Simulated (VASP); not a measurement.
Method: PBE GGA, VASP's PBE PAW potentials (set 64) (plane waves; VASP).

VASP input:

File POSCAR:
```
LiCl
4.9809280
  0.0000000000   0.4999999836   0.4999999836
  0.4999999836   0.0000000000   0.4999999836
  0.4999999836   0.4999999836   0.0000000000
Li Cl
1 1
Cartesian
  0.0000000000   0.0000000000   0.0000000000
  0.4999999836   0.4999999836   0.4999999836
```

**KPOINTS**
```
Automatic mesh
0
Gamma
6 6 6
0 0 0
```

**INCAR**
```
! general
SYSTEM=LiCl
PREC  =Accurate
ENCUT =520
LREAL =.False.
LASPH =.True.   ! aspherical one-centre terms

! electronic loop
EDIFF =1E-6   ! SCF stop (eV)
NELM  =100
ALGO  =Normal   ! blocked Davidson

! smearing
ISMEAR=0   ! Gaussian
SIGMA =0.05

! functional
GGA   =PE   ! PBE

! output
LWAVE =.True.
LCHARG=.False.
```

POTCAR, in this order: Li_sv Cl (PBE.64 set). Program: vasp_std.

Output

File OSZICAR:
```
       N       E                     dE             d eps       ncg     rms          rms(c)
DAV:   1     0.451806638610E+02    0.45181E+02   -0.43882E+03   288   0.104E+03
DAV:   2    -0.559049347480E+01   -0.50771E+02   -0.49700E+02   385   0.167E+02
DAV:   3    -0.737550562794E+01   -0.17850E+01   -0.17831E+01   358   0.375E+01
DAV:   4    -0.740797967540E+01   -0.32474E-01   -0.32456E-01   447   0.507E+00
DAV:   5    -0.740814315841E+01   -0.16348E-03   -0.16348E-03   366   0.383E-01    0.252E+00
DAV:   6    -0.734500630438E+01    0.63137E-01   -0.15020E-01   323   0.229E+00    0.182E+00
DAV:   7    -0.734591276923E+01   -0.90646E-03   -0.55132E-02   418   0.155E+00    0.940E-01
DAV:   8    -0.734948993617E+01   -0.35772E-02   -0.77798E-03   333   0.744E-01    0.132E-01
DAV:   9    -0.734948192255E+01    0.80136E-05   -0.27698E-04   359   0.142E-01    0.337E-02
DAV:  10    -0.734952812254E+01   -0.46200E-04   -0.75910E-05   326   0.811E-02    0.161E-02
DAV:  11    -0.734953255019E+01   -0.44276E-05   -0.44227E-06   407   0.204E-02    0.795E-03
DAV:  12    -0.734953350533E+01   -0.95514E-06   -0.34358E-07   241   0.579E-03
   1 F= -.73495335E+01 E0= -.73495335E+01  d E =-.171864E-16
```

### OUTCAR
```
------------------------ aborting loop because EDIFF is reached ----------------------------------------
  FORCE on cell =-STRESS in cart. coord.  units (eV):
  Direction    XX          YY          ZZ          XY          YZ          ZX
  --------------------------------------------------------------------------------------
  Total        0.7398939      0.7398939      0.7398939      0.0000000      0.0000000      0.0000000
  in kB       38.3715436     38.3715436     38.3715436      0.0000000      0.0000000      0.0000000
  external PRESSURE =      38.3715436 kB  Pullay stress =       0.0000000 kB
  volume of cell :       30.89
      direct lattice vectors                 reciprocal lattice vectors
     0.000000000  2.490463918  2.490463918    -0.200765808  0.200765808  0.200765808
     2.490463918  0.000000000  2.490463918     0.200765808 -0.200765808  0.200765808
     2.490463918  2.490463918  0.000000000     0.200765808  0.200765808 -0.200765808
  FREE ENERGIE OF THE ION-ELECTRON SYSTEM (eV)
  ---------------------------------------------------
  free  energy   TOTEN  =        -7.3495335053 eV

  energy  without entropy=       -7.3495335053  energy(sigma->0) =       -7.34953351
```
(Selected blocks of OUTCAR.)

The compound is LiCl in the rock salt structure. The cell is not at PBE's equilibrium volume: the pressure of 38 kB shows that it is compressed and would expand if relaxed at this level.
